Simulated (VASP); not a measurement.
**SbP with BLYP + D3(BJ): from relaxation to properties**

Aim: relax SbP, then compute properties on the relaxed cell. The steps: full relaxation (BLYP + D3(BJ)), second relaxation, single point with fields (BLYP + D3(BJ)), band structure (BLYP + D3(BJ)), density of states (BLYP + D3(BJ)), field gradients at the nuclei (BLYP + D3(BJ)), vibrations at Γ (BLYP + D3(BJ)) and independent-particle dielectric function (BLYP + D3(BJ)). The cell is invented: it takes the structure of COD entry 9001315, SbAs (space group 166 there), with some of its atoms replaced by other elements, volume scaled by an estimate. It may not be a known or stable phase.

Calculated with VASP 6.6.1; BLYP with D3(BJ); plane waves and PAW (Sb, P); invented cell.

### 1. Starting point

Before any relaxation, the start is as follows. The structure is trigonal, space group R-3m (No. 166). The conventional cell has a = 4.001 Å, b = 4.001 Å, c = 10.772 Å, α = 90.00°, β = 90.00°, γ = 120.00°. Sb has 6 P at 2.93 Å nearest. P has 6 Sb at 2.93 Å nearest. It derives from SbAs. it takes the structure of COD entry 9001315, SbAs (space group 166 there), with some of its atoms replaced by other elements, volume scaled by an estimate. Farther neighbours are not listed.

### 2. Full relaxation (BLYP + D3(BJ))

Properties are meant for the cell that this level of theory prefers, so cell and atoms are relaxed first (ISIF = 3) until forces and stress are small; EDIFFG sets the threshold. BLYP comes from molecular chemistry and underbinds dense solids. A dispersion term adds the long-range attraction that semilocal functionals lack. D3 with Becke-Johnson damping keeps a finite attraction at short range.

INCAR

```
SYSTEM = SbP
PREC = Accurate
ENCUT = 400
EDIFF = 1E-06
NELM = 100
ISMEAR = 0
SIGMA = 0.05
LREAL = .FALSE.
ALGO = Normal
GGA = B5
ALDAX = 1
AGGAX = 1
AGGAC = 1
ALDAC = 0
IVDW = 12
VDW_S6 = 1
VDW_S8 = 2.6996
VDW_A1 = 0.4298
VDW_A2 = 4.2359
LORBIT = 11
LWAVE = .FALSE.
LCHARG = .FALSE.
IBRION = 2
NSW = 60
ISIF = 3
EDIFFG = -0.01
```

POSCAR

```
SbP
1.0
    2.0006160000      1.1550560000      3.5905560000
   -2.0006160000      1.1550560000      3.5905560000
    0.0000000000     -2.3101120000      3.5905560000
Sb P
1 1
Direct
    0.5000000000      0.5000000000      0.5000000000
    0.0000000000      0.0000000000      0.0000000000
```

KPOINTS

```
Automatic mesh
0
Gamma
6 6 6
0 0 0
```

PAW data sets: Sb and P (PBE family, release 64).

Run with:

```bash
$ mpirun -np 1 vasp_std
```

The program printed:

```text
[banner, memory and clock lines left out]
running    1 mpi-ranks, on    1 nodes
 distrk:  each k-point on    1 cores,    1 groups
 distr:  one band on    1 cores,    1 groups

 POSCAR found type information on POSCAR SbP
 POSCAR found :  2 types and       2 ions
|                                                                             |
|               ----> ADVICE to this user running VASP <----                  |
|                                                                             |
|     You enforced a specific xc type in the INCAR file but a different       |
|     [... a line on the potential file left out ...]
|     I HOPE YOU KNOW WHAT YOU ARE DOING!                                     |
|                                                                             |

 LDA part: xc-table for (Slater(with rela. corr.)+VWN5), standard interpolation
 POSCAR, INCAR and KPOINTS ok, starting setup
 FFT: planning ... GRIDC
 FFT: planning ... GRID_SOFT
 FFT: planning ... GRID
 WAVECAR not read
 entering main loop
       N       E                     dE             d eps       ncg     rms          rms(c)
DAV:   1     0.246982997028E+02    0.24698E+02   -0.33582E+03   576   0.712E+02
DAV:   2    -0.659535034338E+01   -0.31294E+02   -0.30103E+02   861   0.111E+02
DAV:   3    -0.786943316412E+01   -0.12741E+01   -0.12650E+01   711   0.242E+01
DAV:   4    -0.787909372156E+01   -0.96606E-02   -0.96566E-02   733   0.253E+00
DAV:   5    -0.787916522488E+01   -0.71503E-04   -0.71501E-04   698   0.197E-01    0.331E+00
DAV:   6    -0.758345590879E+01    0.29571E+00   -0.19353E+00   586   0.563E+00    0.189E+00
DAV:   7    -0.759698655253E+01   -0.13531E-01   -0.86108E-02   616   0.216E+00    0.981E-01
DAV:   8    -0.760071085450E+01   -0.37243E-02   -0.65405E-03   641   0.544E-01    0.294E-01
DAV:   9    -0.760144150538E+01   -0.73065E-03   -0.22686E-03   652   0.314E-01    0.681E-02
DAV:  10    -0.760150831127E+01   -0.66806E-04   -0.22487E-04   601   0.109E-01    0.146E-02
DAV:  11    -0.760150996040E+01   -0.16491E-05   -0.33763E-05   679   0.420E-02    0.604E-03
DAV:  12    -0.760150993791E+01    0.22482E-07   -0.24109E-06   543   0.125E-02
   1 F= -.94903552E+01 E0= -.94898436E+01  d E =-.949036E+01
 curvature:   0.00 expect dE= 0.000E+00 dE for cont linesearch  0.000E+00
 trial: gam= 0.00000 g(F)=  0.311E-60 g(S)=  0.448E+00 ort = 0.000E+00 (trialstep = 0.100E+01)
 search vector abs. value=  0.448E+00
 bond charge predicted
       N       E                     dE             d eps       ncg     rms          rms(c)
DAV:   1    -0.781846495871E+01   -0.21695E+00   -0.14839E+01   622   0.242E+01    0.387E+00
DAV:   2    -0.752715892586E+01    0.29131E+00   -0.46910E-01   641   0.437E+00    0.196E+00
DAV:   3    -0.741290502466E+01    0.11425E+00   -0.16835E-01   592   0.248E+00    0.569E-01
DAV:   4    -0.740510617515E+01    0.77988E-02   -0.11895E-02   670   0.672E-01    0.389E-01
DAV:   5    -0.740447386413E+01    0.63231E-03   -0.10885E-03   622   0.254E-01    0.176E-01
DAV:   6    -0.740446912015E+01    0.47440E-05   -0.46468E-05   622   0.635E-02    0.155E-02
DAV:   7    -0.740446674496E+01    0.23752E-05   -0.37315E-06   629   0.113E-02    0.878E-03
DAV:   8    -0.740446630173E+01    0.44322E-06   -0.57612E-07   302   0.668E-03
   2 F= -.96597179E+01 E0= -.96591794E+01  d E =-.169363E+00
[...]
3 F= -.96767119E+01 E0= -.96761220E+01  d E =-.186357E+00
[...]
4 F= -.96767771E+01 E0= -.96762120E+01  d E =-.186422E+00
[...]
5 F= -.96900876E+01 E0= -.96897249E+01  d E =-.133105E-01
[...]
6 F= -.96929876E+01 E0= -.96924219E+01  d E =-.162105E-01
[...]
7 F= -.96944664E+01 E0= -.96933298E+01  d E =-.176893E-01
 curvature:   1.58 expect dE= 0.599E-04 dE for cont linesearch  0.194E-05
 ZBRENT: extrapolating
 opt :   2.4415  next Energy=    -9.694469 (dE=-0.177E-01)
 bond charge predicted
       N       E                     dE             d eps       ncg     rms          rms(c)
DAV:   1    -0.754656178654E+01   -0.44668E-03   -0.73824E-04   589   0.174E-01    0.131E-02
DAV:   2    -0.754656340389E+01   -0.16174E-05   -0.16312E-05   622   0.322E-02    0.789E-03
DAV:   3    -0.754656373300E+01   -0.32911E-06   -0.18852E-06   610   0.105E-02
   8 F= -.96944732E+01 E0= -.96933522E+01  d E =-.176961E-01
 curvature:  -2.30 expect dE=-0.591E-04 dE for cont linesearch -0.241E-05
 trial: gam=-0.01474 g(F)=  0.255E-60 g(S)=  0.257E-04 ort = 0.135E-03 (trialstep = 0.126E+01)
 search vector abs. value=  0.255E-04
 reached required accuracy - stopping structural energy minimisation
```

The job ended after 36 s (1 MPI rank of Intel Xeon 6975P-C (Granite Rapids), shared host; peak memory 0.17 GiB).

Lines that name or quote the potential files are left out of all logs, and their timing lines are given in words.

OUTCAR, selected parts (step 2):

```text
ion  position               nearest neighbor table
   1  0.500  0.500  0.500-   2 2.93   2 2.93   2 2.93   2 2.93   2 2.93   2 2.93
   2  0.000  0.000  0.000-   1 2.93   1 2.93   1 2.93   1 2.93   1 2.93   1 2.93

  LATTYP: Found a trigonal (rhomboedric) cell.
 ALAT       =     4.2695094720
 COS(alpha) =     0.5608615057

 Subroutine GETGRP returns: Found 12 space group operations
 (whereof 12 operations were pure point group operations)

The static configuration has the point symmetry D_3d.

 Found     32 irreducible k-points:

   k-points           NKPTS =     32   k-points in BZ     NKDIM =     32   number of bands    NBANDS=      9

   dimension x,y,z NGX =    28 NGY =   28 NGZ =   28
   dimension x,y,z NGXF=    56 NGYF=   56 NGZF=   56

   ENCUT  =  400.0 eV  29.40 Ry    5.42 a.u.   6.96  6.96  6.96*2*pi/ulx,y,z

   NELECT =      10.0000    total number of electrons

 k-points in reciprocal lattice and weights: Automatic mesh
   0.00000000  0.00000000  0.00000000       0.005
   0.16666667  0.00000000  0.00000000       0.028
   0.33333333  0.00000000  0.00000000       0.028
   0.50000000  0.00000000  0.00000000       0.014
   0.16666667  0.16666667  0.00000000       0.028
   0.33333333  0.16666667  0.00000000       0.056
   0.50000000  0.16666667  0.00000000       0.056
  -0.33333333  0.16666667  0.00000000       0.056
  -0.16666667  0.16666667  0.00000000       0.028
[...]
-0.33333333  0.50000000  0.33333333       0.028
   0.50000000  0.50000000  0.50000000       0.005

 Edisp (eV)   -2.14835

 average (electrostatic) potential at core
       1 -84.9948       2 -80.4469

 E-fermi :   9.0144

 k-point     1 :       0.0000    0.0000    0.0000
  band No.  band energies     occupation
      1      -5.3244      2.00000
      2       4.6223      2.00000
      3       6.5928      2.00000
      4       6.5928      2.00000
      5       6.6204      2.00000
      6      12.6414      0.00000
      7      12.6522      0.00000
      8      12.6522      0.00000
      9      13.9033      0.00000

 k-point     2 :       0.1667    0.0000    0.0000
  band No.  band energies     occupation
      1      -4.9607      2.00000
      2       2.8096      2.00000
      3       6.6521      2.00000
      4       6.6742      2.00000
      5       7.7119      2.00000
      6      11.1566      0.00000
      7      11.1593      0.00000
      8      11.6011      0.00000
      9      14.1908      0.00000

 k-point     3 :       0.3333    0.0000    0.0000
  band No.  band energies     occupation
      1      -3.8864      2.00000
      2       0.2258      2.00000
      3       6.9336      2.00000
      4       6.9498      2.00000
      5       8.4985      2.00000
      6       9.3184      0.00000
      7       9.3228      0.00000
      8      10.2742      0.00000
      9      15.7090      0.00000

 Edisp (eV)   -2.14791

  Total       0.01952     0.01952     0.01737     0.00000     0.00000     0.00000
  in kB       0.71313     0.71313     0.63476     0.00000     0.00000     0.00000
  external pressure =        0.69 kB  Pullay stress =        0.00 kB

  energy-cutoff  :      400.00
  volume of cell :       43.85
      direct lattice vectors                 reciprocal lattice vectors
     1.980542505  1.143466569  3.227055463     0.252456081  0.145755609  0.103293339
    -1.980542505  1.143466569  3.227055463    -0.252456081  0.145755609  0.103293339
    -0.000000000 -2.286933138  3.227055463     0.000000000 -0.291511219  0.103293339

 POSITION                                       TOTAL-FORCE (eV/Angst)
 -----------------------------------------------------------------------------------
     -0.00000      0.00000      4.84058         0.000000      0.000000      0.000000
     -0.00000      0.00000      0.00000        -0.000000     -0.000000     -0.000000
 -----------------------------------------------------------------------------------
    total drift:                                0.000000      0.000000      0.000000

  FREE ENERGIE OF THE ION-ELECTRON SYSTEM (eV)
  ---------------------------------------------------
  free  energy   TOTEN  =        -9.6944732110 eV

  energy  without entropy=       -9.6922312764  energy(sigma->0) =       -9.69335224

 reached required accuracy - stopping structural energy minimisation

 total charge
# of ion       s       p       d       tot
------------------------------------------
    1        1.262   1.053   0.062   2.376
    2        1.105   1.367   0.000   2.472
--------------------------------------------------
tot          2.367   2.419   0.062   4.848

[... 3 further parts left out ...]
```

CONTCAR:

```
SbP
   1.00000000000000
     1.9805425051880230    1.1434665690075128    3.2270554629860322
    -1.9805425051880230    1.1434665690075128    3.2270554629860322
    -0.0000000000000000   -2.2869331380150255    3.2270554629860322
  Sb              P
     1     1
Direct
     0.5000000000000000    0.5000000000000000    0.5000000000000000
     0.0000000000000000    0.0000000000000000    0.0000000000000000
```

The k-mesh is coarse for a metal. The PAW data sets were made with PBE, which is usual practice but a small mismatch for other functionals. After so large a change of volume the plane waves of the start cell no longer fit, so the final stress carries a basis-set error. The run keeps the 12 symmetry operations of its start, so it cannot find a distortion of lower symmetry.

Relaxation path:

```tsv
step	energy less that of the first step (eV)	largest force (eV/Å)	pressure (GPa)	volume (Å³)
1	0.0000	0.0000	-7.55	49.78
2	-0.1694	0.0000	3.98	41.77
3	-0.1864	0.0000	0.43	43.46
4	-0.1864	0.0000	0.65	43.34
5	-0.1997	0.0000	0.48	43.55
6	-0.2026	0.0000	0.34	43.65
7	-0.2041	0.0000	0.08	43.84
8	-0.2041	0.0000	0.07	43.85
```

```tsv
conventional cell, symmetrised	before	after	change
a (Å)	4.001	3.961	-1.0 %
b (Å)	4.001	3.961	-1.0 %
c (Å)	10.772	9.681	-10.1 %
volume (Å³/atom)	24.89	21.92	-11.9 %
```

Final coordinates:

```cif
data_structure
_symmetry_space_group_name_H-M 'P 1'
_symmetry_Int_Tables_number 1
_cell_length_a 3.9552
_cell_length_b 3.9552
_cell_length_c 3.9552
_cell_angle_alpha 60.098
_cell_angle_beta 60.098
_cell_angle_gamma 60.098
_cell_volume 43.85
loop_
_atom_site_label
_atom_site_type_symbol
_atom_site_fract_x
_atom_site_fract_y
_atom_site_fract_z
_atom_site_occupancy
Sb1 Sb 0.50000 0.50000 0.50000 1
P2 P 0.00000 0.00000 0.00000 1
```

This step gave:

```yaml
electrons: 10
bands: 9
irreducible_k_points: 32
symmetry_operations: 12
free_energy_toten: -9.694 eV
energy_at_zero_smearing: -9.693 eV
fermi_energy: 9.014 eV
pressure: 0.06870 GPa
metallic: yes
scf_cycles_over_all_ionic_steps: 53
```

It ends with forces that vanish by symmetry and a pressure of 0.07 GPa.

### 3. Second relaxation

The basis stayed that of the start cell while the cell moved. A rerun from the cell reached resets it; the error of the finite cutoff stays.

INCAR is that of step 2.

POSCAR

```
SbP
1.0
    1.9805425052      1.1434665690      3.2270554630
   -1.9805425052      1.1434665690      3.2270554630
    0.0000000000     -2.2869331380      3.2270554630
Sb P
1 1
Direct
    0.5000000000      0.5000000000      0.5000000000
    0.0000000000      0.0000000000      0.0000000000
```

KPOINTS is that of step 2.

Run with:

```bash
$ mpirun -np 1 vasp_std
```

The program printed:

```text
[banner, memory and clock lines left out]
running    1 mpi-ranks, on    1 nodes
 distrk:  each k-point on    1 cores,    1 groups
 distr:  one band on    1 cores,    1 groups

 POSCAR found type information on POSCAR SbP
 POSCAR found :  2 types and       2 ions
 [... a notice as in an earlier step ...]

 LDA part: xc-table for (Slater(with rela. corr.)+VWN5), standard interpolation
 POSCAR, INCAR and KPOINTS ok, starting setup
 FFT: planning ... GRIDC
 FFT: planning ... GRID_SOFT
 FFT: planning ... GRID
 WAVECAR not read
 entering main loop
       N       E                     dE             d eps       ncg     rms          rms(c)
DAV:   1     0.227444872100E+02    0.22744E+02   -0.33776E+03   576   0.705E+02
DAV:   2    -0.673271067628E+01   -0.29477E+02   -0.28482E+02   854   0.110E+02
DAV:   3    -0.778703008674E+01   -0.10543E+01   -0.10523E+01   720   0.224E+01
DAV:   4    -0.779530077025E+01   -0.82707E-02   -0.82675E-02   731   0.220E+00
DAV:   5    -0.779536503930E+01   -0.64269E-04   -0.64264E-04   693   0.178E-01    0.392E+00
DAV:   6    -0.753447647284E+01    0.26089E+00   -0.11683E+00   598   0.488E+00    0.238E+00
DAV:   7    -0.754364170357E+01   -0.91652E-02   -0.10658E-01   620   0.207E+00    0.113E+00
DAV:   8    -0.754584198127E+01   -0.22003E-02   -0.12013E-02   618   0.645E-01    0.353E-01
DAV:   9    -0.754609987146E+01   -0.25789E-03   -0.32872E-03   628   0.377E-01    0.777E-02
DAV:  10    -0.754610644824E+01   -0.65768E-05   -0.15275E-04   684   0.101E-01    0.348E-02
DAV:  11    -0.754612393529E+01   -0.17487E-04   -0.39494E-05   607   0.539E-02    0.895E-03
DAV:  12    -0.754612352935E+01    0.40594E-06   -0.29229E-06   473   0.108E-02
   1 F= -.96940330E+01 E0= -.96929121E+01  d E =-.969403E+01
 curvature:   0.00 expect dE= 0.000E+00 dE for cont linesearch  0.000E+00
 trial: gam= 0.00000 g(F)=  0.103E-59 g(S)=  0.295E-04 ort = 0.000E+00 (trialstep = 0.100E+01)
 search vector abs. value=  0.295E-04
 bond charge predicted
       N       E                     dE             d eps       ncg     rms          rms(c)
DAV:   1    -0.754931087148E+01   -0.31869E-02   -0.87992E-04   625   0.177E-01    0.308E-02
DAV:   2    -0.754928802413E+01    0.22847E-04   -0.47482E-05   625   0.392E-02    0.148E-02
DAV:   3    -0.754928088509E+01    0.71390E-05   -0.74837E-06   634   0.180E-02    0.474E-03
DAV:   4    -0.754927927787E+01    0.16072E-05   -0.20136E-06   387   0.854E-03    0.193E-03
DAV:   5    -0.754927913017E+01    0.14770E-06   -0.13249E-07   303   0.314E-03
   2 F= -.96940397E+01 E0= -.96929173E+01  d E =-.670376E-05
 trial-energy change:   -0.000007  1 .order   -0.000008   -0.000029    0.000013
 step:   0.6903(harm=  0.6903)  dis= 0.00000  next Energy=    -9.694043 (dE=-0.102E-04)
 reached required accuracy - stopping structural energy minimisation
```

The job ended after 14 s (1 MPI rank; peak memory 0.17 GiB).

From OUTCAR (step 3):

```text
  LATTYP: Found a trigonal (rhomboedric) cell.
 ALAT       =     3.9552435286
 COS(alpha) =     0.4985220138

The static configuration has the point symmetry D_3d.

 Found     32 irreducible k-points:

   ENCUT  =  400.0 eV  29.40 Ry    5.42 a.u.   6.45  6.45  6.45*2*pi/ulx,y,z

   NELECT =      10.0000    total number of electrons

 Edisp (eV)   -2.14791

 E-fermi :   8.9929

 k-point     1 :       0.0000    0.0000    0.0000
  band No.  band energies     occupation
      1      -5.3313      2.00000
      2       4.5924      2.00000
      3       6.5764      2.00000
      4       6.5764      2.00000
      5       6.6049      2.00000
      6      12.6155      0.00000
      7      12.6267      0.00000
      8      12.6267      0.00000
      9      13.8554      0.00000

 k-point     2 :       0.1667   -0.0000   -0.0000
  band No.  band energies     occupation
      1      -4.9681      2.00000
      2       2.7881      2.00000
      3       6.6359      2.00000
      4       6.6586      2.00000
      5       7.6891      2.00000
      6      11.1349      0.00000
      7      11.1377      0.00000
      8      11.5777      0.00000
      9      14.1723      0.00000

 Edisp (eV)   -2.14476

  Total      -0.00848    -0.00848    -0.01048    -0.00000    -0.00000     0.00000
  in kB      -0.30926    -0.30926    -0.38238    -0.00000    -0.00000     0.00000
  external pressure =       -0.33 kB  Pullay stress =        0.00 kB

  energy-cutoff  :      400.00
  volume of cell :       43.91
      direct lattice vectors                 reciprocal lattice vectors
     1.981552491  1.144049685  3.228466704     0.252327406  0.145681319  0.103248187
    -1.981552491  1.144049685  3.228466704    -0.252327406  0.145681319  0.103248187
     0.000000000 -2.288099369  3.228466704     0.000000000 -0.291362637  0.103248187

 POSITION                                       TOTAL-FORCE (eV/Angst)
 -----------------------------------------------------------------------------------
      0.00000      0.00000      4.84270         0.000000      0.000000     -0.000000
      0.00000      0.00000      9.68540        -0.000000      0.000000      0.000000
 -----------------------------------------------------------------------------------
    total drift:                                0.000000     -0.000000      0.000000

  FREE ENERGIE OF THE ION-ELECTRON SYSTEM (eV)
  ---------------------------------------------------
  free  energy   TOTEN  =        -9.6940397111 eV

  energy  without entropy=       -9.6917948286  energy(sigma->0) =       -9.69291727

 total charge
# of ion       s       p       d       tot
------------------------------------------
    1        1.262   1.052   0.061   2.375
    2        1.105   1.366   0.000   2.471
--------------------------------------------------
tot          2.367   2.418   0.061   4.846

[... 4 parts as in an earlier step ...]

[... 7 further parts left out ...]
```

CONTCAR:

```
SbP
   1.00000000000000
     1.9815524914526932    1.1440496845602313    3.2284667037675758
    -1.9815524914526932    1.1440496845602313    3.2284667037675758
     0.0000000000000000   -2.2880993691204625    3.2284667037675758
  Sb              P
     1     1
Direct
     0.5000000000000000    0.5000000000000000    0.5000000000000000
     1.0000000000000000    1.0000000000000000    1.0000000000000000
```

Little changed from the start: no atom moved by 0.005 Å and no cell edge by 0.1 %.

Numbers from this step:

```yaml
fermi_energy: 8.993 eV
pressure: -0.03336 GPa
scf_cycles_over_all_ionic_steps: 17
```

It ends with forces that vanish by symmetry and a pressure of -0.03 GPa. The volume moved by only 0.15 %, so the volume is settled.

(Part 1 of 4 ends here.)

[Lines on the potential files, build, host, timing and source positions are cut from VASP's logs without a mark.]

[Logs are printed without paths, hosts, clocks, repeated set-up lines and the standing remarks that a program may print on its own settings, such as how far it seeks lower states.]

[Hosts, paths, dates, database ids (printed as entryN), source tags and the programs' standing remarks are cut or masked in the printed files.]

[A measured line is paired with the nearest computed mode of its activity, which favours agreement.]

[In band tables of VASP the shares of atoms and orbitals are scaled to a sum of 1 inside the atoms' spheres.]
